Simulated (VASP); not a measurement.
Calculation: RPBE GGA, VASP's PBE PAW potentials (set 64) (plane waves; VASP).

VASP input:

INCAR:
```
SYSTEM = HfS2
PREC = Accurate
ENCUT = 400
EDIFF = 1E-6
NELM = 100
ALGO = Normal
LREAL = .FALSE.
LASPH = .TRUE.
ISMEAR = 0
SIGMA = 0.05
GGA = RP
LMAXMIX = 6
LWAVE = .FALSE.
LCHARG = .FALSE.
ISIF = 2
```

File KPOINTS:
```
kpoints
0
Gamma
6 6 4
```

### POSCAR
```
HfS2
1
    1.8513000000    -3.2065450000     0.0000000000
    1.8513000000     3.2065450000     0.0000000000
    0.0000000000     0.0000000000     5.9670000000
Hf S
1 2
Direct
  0.0000000000   0.0000000000   0.0000000000
  0.3333330000   0.6666670000   0.2500000000
  0.6666670000   0.3333330000   0.7500000000
```

POTCAR, in this order: Hf_pv S (PBE.64 set). Program: vasp_std.

Unless said otherwise, spin-orbit coupling is left out, though it shifts the bands of the heavy elements here.

Problem. Predict the energy per atom (σ→0), pressure, band gap (on the k-mesh).

Solution. 
The energy per atom (σ→0) is -7.276 eV/atom and the band gap (on the k-mesh) is 1.09 eV. The pressure is -2.70 GPa.

### OSZICAR
```
...
DAV:   8    -0.218317648577E+02    0.19575E-01   -0.15472E-01   909   0.245E+00    0.140E+00
DAV:   9    -0.218279523385E+02    0.38125E-02   -0.23316E-02   930   0.983E-01    0.562E-01
DAV:  10    -0.218281627308E+02   -0.21039E-03   -0.33584E-03  1014   0.344E-01    0.236E-01
DAV:  11    -0.218282899884E+02   -0.12726E-03   -0.19028E-04   951   0.103E-01    0.163E-01
DAV:  12    -0.218283170229E+02   -0.27034E-04   -0.47815E-05   986   0.421E-02    0.165E-02
DAV:  13    -0.218283281768E+02   -0.11154E-04   -0.18201E-05   958   0.269E-02    0.116E-02
DAV:  14    -0.218283290858E+02   -0.90902E-06   -0.18168E-06   975   0.907E-03
   1 F= -.21828329E+02 E0= -.21828329E+02  d E =-.131612E-10
```

The compound is HfS2 in the 1T layered structure. The cell is stretched slightly beyond the equilibrium lattice in all directions, and neither it nor the atomic positions were relaxed, so the pressure and gap are those of the strained crystal. The run is one of a series of settings (GGA = RP against the base run), some of them coarse on purpose.
